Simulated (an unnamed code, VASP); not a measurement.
**TiO2 in two plane-wave programs**

Aim: how closely do two programs agree when they are given the same cell, functional and k mesh? The cell is taken from a series of runs on this material, whose earlier steps may have relaxed, scaled, displaced or heated it; both programs get it as it stands.

Method: plane waves, with VASP 6.6.1 beside it; zone-centre phonons at PBE, in the unnamed code.

**1. Set-up**

The cell holds 3 atoms: 1 Ti and 2 O. Cell: a = 2.900 Å, b = 2.967 Å, c = 28.308 Å, α = 90.0°, β = 90.0°, γ = 119.3°. Vacuum lies along c.

**2. VASP: zone-centre phonons, PBE**

Second derivatives magnify differences that forces hide, and they need a tight electronic threshold.

Lines of VASP's logs that name or quote its potential files are left out.

Input file INCAR:

```
SYSTEM = TiO2
PREC = Accurate
ENCUT = 600
EDIFF = 1E-08
NELM = 120
ISMEAR = 0
SIGMA = 0.01
LREAL = .FALSE.
ALGO = Normal
GGA = PE
NBANDS = 18
LASPH = .TRUE.
LORBIT = 11
LWAVE = .FALSE.
LCHARG = .FALSE.
ISIF = 2
IBRION = 8
GGA_COMPAT = .FALSE.
EFERMI = MIDGAP
NELMDL = -8
KPAR = 2
```

Input file POSCAR:

```
TiO2
1.0
    2.8995945746      0.0000000000      0.0000000000
   -1.4497972873      2.5887861468      0.0000000000
    0.0000000000      0.0000000000     28.3080000000
Ti O
1 2
Direct
    0.0000000000      0.0000000000      0.3532570298
    0.3325953366      0.6651906733      0.3880166379
    0.6674046634      0.3348093267      0.3184974217
```

Input file KPOINTS:

```
Automatic mesh
0
Gamma
9 9 1
0 0 0
```

PAW data sets: Ti_sv and O (PBE family, release 64).

Command:

```console
> mpirun -np 2 vasp_std
```

Numbers of over 12 decimals in the logs are rounded to 6 here.

The program printed:

```text
[banner, memory and clock lines left out]
running    2 mpi-ranks, on    1 nodes
 distrk:  each k-point on    1 cores,    2 groups
 distr:  one band on    1 cores,    1 groups

 POSCAR found type information on POSCAR TiO
 POSCAR found :  2 types and       3 ions
 LDA part: xc-table for (Slater+PW92), standard interpolation
 POSCAR, INCAR and KPOINTS ok, starting setup
 FFT: planning ... GRIDC
 FFT: planning ... GRID_SOFT
 FFT: planning ... GRID
 WAVECAR not read
 entering main loop
       N       E                     dE             d eps       ncg     rms          rms(c)
DAV:   1     0.238649377801E+03    0.23865E+03   -0.12400E+04  1100   0.118E+03
DAV:   2     0.332464566420E+01   -0.23532E+03   -0.22583E+03  1218   0.305E+02
DAV:   3    -0.330881739187E+02   -0.36413E+02   -0.36271E+02  1370   0.123E+02
DAV:   4    -0.345295359338E+02   -0.14414E+01   -0.14393E+01  1284   0.237E+01
DAV:   5    -0.346061214886E+02   -0.76586E-01   -0.76577E-01  1376   0.428E+00
DAV:   6    -0.346072487280E+02   -0.11272E-02   -0.11272E-02  1304   0.550E-01
DAV:   7    -0.346072818632E+02   -0.33135E-04   -0.33135E-04  1374   0.808E-02
DAV:   8    -0.346072820917E+02   -0.22855E-06   -0.22848E-06  1296   0.826E-03    0.224E+01
DAV:   9    -0.272300798080E+02    0.73772E+01   -0.49796E+01  1192   0.811E+01    0.969E+00
DAV:  10    -0.267106741327E+02    0.51941E+00   -0.13323E+01  1148   0.344E+01    0.738E+00
DAV:  11    -0.266395428879E+02    0.71131E-01   -0.33661E+00   990   0.224E+01    0.407E+00
DAV:  12    -0.264763503161E+02    0.16319E+00   -0.64727E-01   998   0.845E+00    0.141E+00
DAV:  13    -0.264677195265E+02    0.86308E-02   -0.21529E-02  1136   0.158E+00    0.101E+00
DAV:  14    -0.264577199024E+02    0.99996E-02   -0.36152E-02  1098   0.231E+00    0.111E-01
[...]
DAV:  24    -0.264583193904E+02   -0.13142E-04   -0.70422E-07  1170   0.467E-03    0.139E-03
DAV:  25    -0.264583212021E+02   -0.18118E-05   -0.27183E-08  1064   0.161E-03    0.845E-04
DAV:  26    -0.264583233611E+02   -0.21589E-05   -0.34823E-08  1112   0.136E-03    0.426E-04
DAV:  27    -0.264583236005E+02   -0.23945E-06   -0.99108E-10   808   0.336E-04    0.287E-04
DAV:  28    -0.264583238193E+02   -0.21878E-06   -0.30390E-09   724   0.592E-04    0.990E-05
DAV:  29    -0.264583238412E+02   -0.21864E-07   -0.22466E-10   752   0.255E-04    0.531E-05
DAV:  30    -0.264583238546E+02   -0.13459E-07   -0.60328E-11   656   0.109E-04    0.911E-06
DAV:  31    -0.264583238582E+02   -0.36007E-08    0.18999E-10   624   0.408E-05
   1 F= -.26458324E+02 E0= -.26458324E+02  d E =0.000000E+00
 Linear response reoptimize wavefunctions to high precision
DAV:   1    -0.264583238639E+02   -0.56307E-08    0.19528E-10   742   0.312E-05
DAV:   2    -0.264583238639E+02    0.18190E-11    0.20107E-10   624   0.100E-05
 Linear response DOF=           6
 Linear response progress:
  Degree of freedom:   1/  6
       N       E                     dE             d eps       ncg     rms          rms(c)
RMM:   1    -0.701278424643E+00   -0.70128E+00    0.81046E+00   910   0.127E+02
RMM:   2    -0.674009141860E+00    0.27269E-01   -0.14754E-01  1514   0.371E+00    0.278E-01
RMM:   3    -0.672276829717E+00    0.17323E-02   -0.27205E-02  1806   0.992E-01    0.148E-01
RMM:   4    -0.671483104135E+00    0.79373E-03   -0.15560E-02  1906   0.509E-01    0.253E-02
RMM:   5    -0.672348604385E+00   -0.86550E-03   -0.28763E-03  2104   0.206E-01    0.235E-02
RMM:   6    -0.673291150449E+00   -0.94255E-03   -0.36679E-04  1946   0.842E-02    0.969E-03
RMM:   7    -0.673717944755E+00   -0.42679E-03   -0.13418E-04  1989   0.480E-02    0.648E-03
RMM:   8    -0.673602722797E+00    0.11522E-03   -0.60893E-05  2096   0.254E-02    0.193E-03
RMM:   9    -0.673491560181E+00    0.11116E-03   -0.34230E-05  2069   0.156E-02    0.207E-03
RMM:  10    -0.673574110616E+00   -0.82550E-04   -0.22764E-05  1986   0.973E-03    0.283E-04
RMM:  11    -0.673583680792E+00   -0.95702E-05   -0.14858E-05  2232   0.575E-03    0.393E-04
RMM:  12    -0.673583269068E+00    0.41172E-06   -0.75936E-06  2265   0.368E-03    0.353E-04
RMM:  13    -0.673584049371E+00   -0.78030E-06   -0.61320E-06  2191   0.257E-03    0.328E-04
[...]
first order change of Fermi-energy   0.26746E-02
 force on displaced ion       1 direction 2 :   0.000  -1.937   1.799
 Linear response progress:
  Degree of freedom:   3/  6
       N       E                     dE             d eps       ncg     rms          rms(c)
RMM:   1    -0.104110309382E+01   -0.10411E+01    0.66502E-01   909   0.125E+02
RMM:   2    -0.100724703611E+01    0.33856E-01   -0.15897E-01  1547   0.354E+00    0.307E-01
RMM:   3    -0.100248239180E+01    0.47646E-02   -0.28809E-02  1756   0.101E+00    0.177E-01
RMM:   4    -0.100126255104E+01    0.12198E-02   -0.21256E-02  1765   0.676E-01    0.719E-02
RMM:   5    -0.100214084586E+01   -0.87829E-03   -0.37813E-03  1943   0.272E-01    0.390E-02
RMM:   6    -0.100313535663E+01   -0.99451E-03   -0.36172E-04  1927   0.101E-01    0.215E-02
RMM:   7    -0.100431370690E+01   -0.11784E-02   -0.14745E-04  1806   0.675E-02    0.123E-02
RMM:   8    -0.100397628935E+01    0.33742E-03   -0.58827E-05  1859   0.390E-02    0.290E-03
RMM:   9    -0.100398285860E+01   -0.65693E-05   -0.23586E-05  1864   0.235E-02    0.178E-03
[...]
RMM:  34    -0.100401326750E+01   -0.74975E-08   -0.26536E-07  1896   0.397E-05    0.111E-05
RMM:  35    -0.100401327294E+01   -0.54402E-08   -0.28329E-07  1858   0.345E-05    0.117E-05
RMM:  36    -0.100401327600E+01   -0.30615E-08   -0.34127E-07  1857   0.302E-05    0.122E-05
 first order change of Fermi-energy  -0.54728E-03
 force on displaced ion       1 direction 3 :  -0.000   1.787 -28.536
 Linear response progress:
  Degree of freedom:   4/  6
       N       E                     dE             d eps       ncg     rms          rms(c)
RMM:   1    -0.371536507224E+00   -0.37154E+00    0.14718E-01  3429   0.406E+00
RMM:   2    -0.355727988598E+00    0.15809E-01   -0.16718E-02  2792   0.104E+00    0.186E-01
RMM:   3    -0.357896854678E+00   -0.21689E-02   -0.45451E-03  3249   0.354E-01    0.102E-01
RMM:   4    -0.359894709575E+00   -0.19979E-02   -0.12582E-03  3225   0.209E-01    0.264E-02
RMM:   5    -0.360231453458E+00   -0.33674E-03   -0.45920E-04  3700   0.965E-02    0.672E-03
RMM:   6    -0.360230087205E+00    0.13663E-05   -0.98777E-05  3645   0.440E-02    0.456E-03
RMM:   7    -0.360203278712E+00    0.26808E-04   -0.27813E-05  3659   0.234E-02    0.256E-03
RMM:   8    -0.360196073157E+00    0.72056E-05   -0.16303E-05  3656   0.129E-02    0.104E-03
RMM:   9    -0.360208950510E+00   -0.12877E-04   -0.12429E-05  3653   0.700E-03    0.353E-04
RMM:  10    -0.360210864417E+00   -0.19139E-05   -0.17373E-06  3763   0.389E-03    0.117E-04
RMM:  11    -0.360210895200E+00   -0.30783E-07   -0.67435E-06  3745   0.222E-03    0.464E-05
RMM:  12    -0.360210474786E+00    0.42041E-06   -0.16569E-06  3793   0.135E-03    0.568E-05
RMM:  13    -0.360210519519E+00   -0.44733E-07   -0.20088E-06  3778   0.754E-04    0.259E-05
RMM:  14    -0.360210483518E+00    0.36000E-07   -0.65841E-07  3861   0.448E-04    0.155E-05
RMM:  15    -0.360210359091E+00    0.12443E-06   -0.65322E-07  3756   0.260E-04    0.850E-06
RMM:  16    -0.360210261586E+00    0.97505E-07   -0.27395E-07  3709   0.162E-04    0.103E-05
RMM:  17    -0.360210286518E+00   -0.24932E-07   -0.27500E-07  3682   0.977E-05    0.600E-06
RMM:  18    -0.360210278892E+00    0.76255E-08   -0.25384E-08  3765   0.604E-05    0.278E-06
 first order change of Fermi-energy  -0.77667E-03
 force on displaced ion       2 direction 1 :  -8.120   0.022  -0.004
 Linear response progress:
  Degree of freedom:   5/  6
       N       E                     dE             d eps       ncg     rms          rms(c)
RMM:   1    -0.371467603822E+00   -0.37147E+00    0.15278E-01  2060   0.402E+00
RMM:   2    -0.356260980889E+00    0.15207E-01   -0.16525E-02  1719   0.104E+00    0.184E-01
RMM:   3    -0.358376687438E+00   -0.21157E-02   -0.45011E-03  1987   0.350E-01    0.101E-01
RMM:   4    -0.360330748985E+00   -0.19541E-02   -0.11409E-03  1944   0.209E-01    0.281E-02
RMM:   5    -0.360606738872E+00   -0.27599E-03   -0.44722E-04  2197   0.105E-01    0.193E-02
RMM:   6    -0.360679385276E+00   -0.72646E-04   -0.10623E-04  2081   0.583E-02    0.613E-03
RMM:   7    -0.360649878778E+00    0.29506E-04   -0.46440E-05  2285   0.322E-02    0.280E-03
RMM:   8    -0.360648321791E+00    0.15570E-05   -0.17239E-05  2254   0.160E-02    0.176E-03
RMM:   9    -0.360650800303E+00   -0.24785E-05   -0.12203E-05  2256   0.900E-03    0.597E-04
RMM:  10    -0.360650770977E+00    0.29326E-07   -0.62716E-06  2296   0.511E-03    0.447E-04
RMM:  11    -0.360649590424E+00    0.11806E-05   -0.50759E-06  2274   0.294E-03    0.139E-04
RMM:  12    -0.360648858549E+00    0.73188E-06   -0.40984E-06  2338   0.175E-03    0.100E-04
RMM:  13    -0.360648329153E+00    0.52940E-06   -0.15378E-06  2293   0.103E-03    0.273E-05
RMM:  14    -0.360648268009E+00    0.61144E-07   -0.14733E-06  2356   0.617E-04    0.132E-05
RMM:  15    -0.360648263863E+00    0.41454E-08   -0.13676E-07  2280   0.355E-04    0.755E-06
RMM:  16    -0.360648260430E+00    0.34335E-08   -0.34554E-07  2312   0.214E-04    0.414E-06
RMM:  17    -0.360648217448E+00    0.42982E-07   -0.69985E-08  2322   0.128E-04    0.431E-06
RMM:  18    -0.360648223574E+00   -0.61266E-08   -0.10668E-07  2192   0.841E-05    0.410E-06
RMM:  19    -0.360648221663E+00    0.19115E-08   -0.73106E-08  2305   0.504E-05    0.963E-07
 first order change of Fermi-energy   0.44072E+00
 force on displaced ion       2 direction 2 :   0.000  -7.356   0.681
 Linear response progress:
  Degree of freedom:   6/  6
       N       E                     dE             d eps       ncg     rms          rms(c)
RMM:   1    -0.420404223244E+00   -0.42040E+00    0.13564E-01  2016   0.391E+00
RMM:   2    -0.403004614047E+00    0.17400E-01   -0.15491E-02  1764   0.935E-01    0.286E-01
RMM:   3    -0.404089849768E+00   -0.10852E-02   -0.27325E-03  1852   0.310E-01    0.156E-01
RMM:   4    -0.405258500761E+00   -0.11687E-02   -0.15047E-03  1761   0.243E-01    0.693E-02
RMM:   5    -0.405411738422E+00   -0.15324E-03   -0.45820E-04  1941   0.131E-01    0.275E-02
RMM:   6    -0.405210101663E+00    0.20164E-03   -0.14797E-04  2055   0.738E-02    0.113E-02
RMM:   7    -0.405166920783E+00    0.43181E-04   -0.58971E-05  2103   0.399E-02    0.112E-02
RMM:   8    -0.405054638956E+00    0.11228E-03   -0.12023E-05  1917   0.272E-02    0.403E-03
RMM:   9    -0.405075604421E+00   -0.20965E-04   -0.80925E-06  2115   0.140E-02    0.123E-03
RMM:  10    -0.405034381603E+00    0.41223E-04   -0.10125E-05  1956   0.103E-02    0.186E-03
RMM:  11    -0.405032389232E+00    0.19924E-05   -0.11486E-05  2132   0.601E-03    0.541E-04
RMM:  12    -0.405018741681E+00    0.13648E-04    0.20311E-06  2111   0.363E-03    0.240E-04
RMM:  13    -0.405016526268E+00    0.22154E-05    0.20925E-06  2254   0.221E-03    0.282E-04
RMM:  14    -0.405016018728E+00    0.50754E-06    0.16828E-06  2182   0.132E-03    0.144E-04
RMM:  15    -0.405014539112E+00    0.14796E-05    0.11762E-06  2129   0.886E-04    0.466E-05
RMM:  16    -0.405013847415E+00    0.69170E-06    0.82734E-07  2193   0.482E-04    0.320E-05
RMM:  17    -0.405013476940E+00    0.37048E-06    0.20485E-07  2110   0.309E-04    0.373E-05
RMM:  18    -0.405013378717E+00    0.98222E-07    0.24495E-07  2117   0.198E-04    0.670E-06
RMM:  19    -0.405013286359E+00    0.92359E-07    0.27448E-07  2148   0.125E-04    0.126E-05
RMM:  20    -0.405013194655E+00    0.91704E-07    0.16743E-07  2152   0.840E-05    0.324E-06
RMM:  21    -0.405013204540E+00   -0.98854E-08    0.75870E-08  2130   0.568E-05    0.324E-06
 first order change of Fermi-energy  -0.17708E+01
 force on displaced ion       2 direction 3 :  -0.000   0.686 -17.425
 Linear response finished
```

Hardware: 2 MPI ranks of AMD EPYC 7R43 (Zen 3), shared host.

OUTCAR, selected parts (step 2):

```text
ion  position               nearest neighbor table
   1  0.000  0.000  0.353-   3 1.95   2 1.95   3 1.95   2 1.95   3 1.98   2 1.98
   2  0.333  0.665  0.388-   1 1.95   1 1.95   1 1.98
   3  0.667  0.335  0.318-   1 1.95   1 1.95   1 1.98

  LATTYP: Found a base centered orthorhombic cell.
 ALAT       =     2.8995945746
 B/A-ratio  =     1.7856193893
 C/A-ratio  =     9.7627441602

 Subroutine GETGRP returns: Found  4 space group operations
 (whereof  2 operations were pure point group operations)

The static configuration has the point symmetry C_1h.
 The point group associated with its full space group is C_2h.

 Found     25 irreducible k-points:

   k-points           NKPTS =     25   k-points in BZ     NKDIM =     25   number of bands    NBANDS=     18

   dimension x,y,z NGX =    24 NGY =   24 NGZ =  240
   dimension x,y,z NGXF=    48 NGYF=   48 NGZF=  480

   ENCUT  =  600.0 eV  44.10 Ry    6.64 a.u.   5.79  5.93 56.54*2*pi/ulx,y,z

   NELECT =      24.0000    total number of electrons

 k-points in reciprocal lattice and weights: Automatic mesh
   0.00000000  0.00000000  0.00000000       0.012
   0.11111111  0.00000000  0.00000000       0.049
   0.22222222 -0.00000000  0.00000000       0.049
   0.33333333 -0.00000000  0.00000000       0.049
   0.44444444 -0.00000000  0.00000000       0.049
   0.00000000  0.11111111  0.00000000       0.025
   0.11111111  0.11111111  0.00000000       0.049
   0.22222222  0.11111111  0.00000000       0.049
   0.33333333  0.11111111  0.00000000       0.049
[...]
0.00000000  0.44444444  0.00000000       0.025
   0.11111111  0.44444444  0.00000000       0.025

 average (electrostatic) potential at core
       1 -86.8917       2 -80.1396       3 -80.1396

  Total        2.6715917      0.7039616      0.0268813      0.0000000     -0.0127725      0.0000000
  in kB       20.1436435      5.3078291      0.2026832      0.0000000     -0.0963038      0.0000000
  external PRESSURE =       8.5513853 kB  Pullay stress =       0.0000000 kB

  energy-cutoff  :      600.00
  volume of cell :      212.49
      direct lattice vectors                 reciprocal lattice vectors
     2.899594575  0.000000000  0.000000000     0.344875800  0.193140712  0.000000000
    -1.449797287  2.588786147  0.000000000     0.000000000  0.386281424  0.000000000
     0.000000000  0.000000000 28.308000000     0.000000000  0.000000000  0.035325703

 POSITION                                       TOTAL-FORCE (eV/Angst)
 -----------------------------------------------------------------------------------
      0.00000      0.00000     10.00000         0.000000      0.000000     -0.000000
     -0.00000      1.72204     10.98397         0.000000     -0.006520      0.056559
      1.44980      0.86675      9.01603         0.000000      0.006520     -0.056559
 -----------------------------------------------------------------------------------
    total drift:                               -0.000000      0.000002     -0.000011

 Eigenvectors and eigenvalues of the dynamical matrix
 ----------------------------------------------------

   1 f  =   19.107520 THz   120.056089 2PiTHz  637.358263 cm-1    79.022318 meV
             X         Y         Z           dx          dy          dz
      0.000000  0.000000 10.000000     0.000000    0.042385   -0.631547
     -0.000000  1.722036 10.983975     0.000000   -0.036455    0.546211
      1.449797  0.866750  9.016025    -0.000000   -0.036455    0.546211

   2 f  =   17.745921 THz   111.500910 2PiTHz  591.940209 cm-1    73.391199 meV
             X         Y         Z           dx          dy          dz
      0.000000  0.000000 10.000000     0.000000    0.000000   -0.000000
     -0.000000  1.722036 10.983975     0.000000   -0.048825    0.705419
      1.449797  0.866750  9.016025    -0.000000    0.048825   -0.705419

   3 f  =   15.018970 THz    94.366973 2PiTHz  500.978922 cm-1    62.113442 meV
             X         Y         Z           dx          dy          dz
      0.000000  0.000000 10.000000     0.000000   -0.000000   -0.000000
     -0.000000  1.722036 10.983975    -0.707107   -0.000000   -0.000000
      1.449797  0.866750  9.016025     0.707107    0.000000    0.000000

   4 f  =   14.471430 THz    90.926678 2PiTHz  482.714953 cm-1    59.849000 meV
             X         Y         Z           dx          dy          dz
      0.000000  0.000000 10.000000    -0.000000    0.000000   -0.000000
     -0.000000  1.722036 10.983975     0.000000   -0.705419   -0.048825
      1.449797  0.866750  9.016025    -0.000000    0.705419    0.048825

   5 f  =    6.125996 THz    38.490767 2PiTHz  204.341226 cm-1    25.335072 meV
             X         Y         Z           dx          dy          dz
      0.000000  0.000000 10.000000     0.632563   -0.000000    0.000000
     -0.000000  1.722036 10.983975    -0.547661   -0.000000    0.000000
      1.449797  0.866750  9.016025    -0.547661   -0.000000    0.000000

   6 f  =    4.812799 THz    30.239711 2PiTHz  160.537710 cm-1    19.904130 meV
             X         Y         Z           dx          dy          dz
      0.000000  0.000000 10.000000    -0.000000   -0.631287   -0.042574
     -0.000000  1.722036 10.983975     0.000000    0.546361    0.036345
      1.449797  0.866750  9.016025     0.000000    0.546361    0.036345

   7 f/i=    0.001525 THz     0.009584 2PiTHz    0.050882 cm-1     0.006309 meV
             X         Y         Z           dx          dy          dz
      0.000000  0.000000 10.000000    -0.000000    0.314729    0.707289
     -0.000000  1.722036 10.983975    -0.000000    0.182185    0.408843
      1.449797  0.866750  9.016025    -0.000000    0.182185    0.408843

   8 f/i=    0.002907 THz     0.018265 2PiTHz    0.096966 cm-1     0.012022 meV
             X         Y         Z           dx          dy          dz
      0.000000  0.000000 10.000000     0.774509    0.000000   -0.000000
     -0.000000  1.722036 10.983975     0.447290    0.000000   -0.000000
      1.449797  0.866750  9.016025     0.447290    0.000000   -0.000000

   9 f/i=    0.004107 THz     0.025803 2PiTHz    0.136986 cm-1     0.016984 meV
             X         Y         Z           dx          dy          dz
      0.000000  0.000000 10.000000    -0.000000    0.707549   -0.314767
     -0.000000  1.722036 10.983975    -0.000000    0.408618   -0.182152
      1.449797  0.866750  9.016025    -0.000000    0.408618   -0.182152

 ELASTIC MODULI CONTR FROM IONIC RELAXATION (kBar)
 Direction    XX          YY          ZZ          XY          YZ          ZX
 --------------------------------------------------------------------------------
 XX        -131.3864   -117.5036   -192.5822     -0.0000     38.7227      0.0000
 YY        -117.5036   -114.8473   -184.5339     -0.0000     -5.0380      0.0000
 ZZ        -192.5822   -184.5339   -297.7845     -0.0000      6.7611      0.0000
 XY          -0.0000     -0.0000     -0.0000     -5.6534     -0.0000     36.6840
 YZ          38.7227     -5.0380      6.7611     -0.0000   -172.6518      0.0000
 ZX           0.0000      0.0000      0.0000     36.6840      0.0000   -238.0385
 --------------------------------------------------------------------------------
```

(Continued in part 2 of 2.)

[Lines on the potential files, build, host, timing and source positions are cut from VASP's logs without a mark.]

[Logs are printed without paths, hosts, clocks, repeated set-up lines and the standing remarks that a program may print on its own settings, such as how far it seeks lower states.]

[Hosts, paths, dates, database ids (printed as entryN), source tags and the programs' standing remarks are cut or masked in the printed files.]
